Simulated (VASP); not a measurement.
Energy against volume of Mg₂Sn (antifluorite). All values below come from PBE GGA with D4 dispersion, VASP's PBE PAW potentials (set 64) (plane waves; VASP). Settings: 520 eV cut-off, 8×8×8 Γ-centred mesh, first-order Methfessel-Paxton smearing of 0.10 eV, potentials Mg Sn_d.

```json
[
 {"V (Å³/atom)": "24.677", "E (eV/atom)": "-2.69595"},
 {"V (Å³/atom)": "25.440", "E (eV/atom)": "-2.69916"},
 {"V (Å³/atom)": "26.203", "E (eV/atom)": "-2.69600"},
 {"V (Å³/atom)": "26.966", "E (eV/atom)": "-2.68741"}
]
```

Q: Fit these four points and predict the energy of the run at 23.914 Å³/atom.

A: A cubic in V^(−2/3), the third-order Birch-Murnaghan form, passes through the four points with V0 = 25.42 Å³/atom and B0 = 45 GPa, and gives -2.6853 eV/atom there. The run gave -2.6853 eV/atom, -0.0 meV/atom from the fit; all five points give B0 = 45 GPa.

The compound is Mg2Sn in the antifluorite structure. It was relaxed first.
